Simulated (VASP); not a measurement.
Li₂S (antifluorite) relaxed at rising pressure, in one space group throughout; other phases were not tried. The pressures are those reached. Computed with LDA (Ceperley-Alder, Perdew-Zunger), VASP's LDA PAW potentials (set 64) (plane waves; VASP 6.6.1).

| P (GPa) | V (Å³/atom) | k-mesh |
|---|---|---|
| -0.15 | 14.383 | 7×7×7 |
| 4.96 | 13.109 | 7×7×7 |
| 10.02 | 12.239 | 7×7×7 |
| 20.08 | 11.055 | 8×8×8 |
| 30.07 | 10.246 | 8×8×8 |

A change of mesh leaves a small step in the series.

Problem. Fit an equation of state and predict the volume at 45.04 GPa.

Solution. Least squares on the third-order Birch-Murnaghan form, P = (3B0/2)(y⁷ − y⁵)[1 + (3/4)(B′ − 4)(y² − 1)] with y = (V0/V)^(1/3), gives V0 = 14.336 Å³/atom, B0 = 47 GPa and B′ = 3.9, and so 9.382 Å³/atom. The run gave 9.382 Å³/atom, +0.0 % from the fit.

Pressures at which the relaxation failed are left out.

The compound is Li2S in the antifluorite structure.
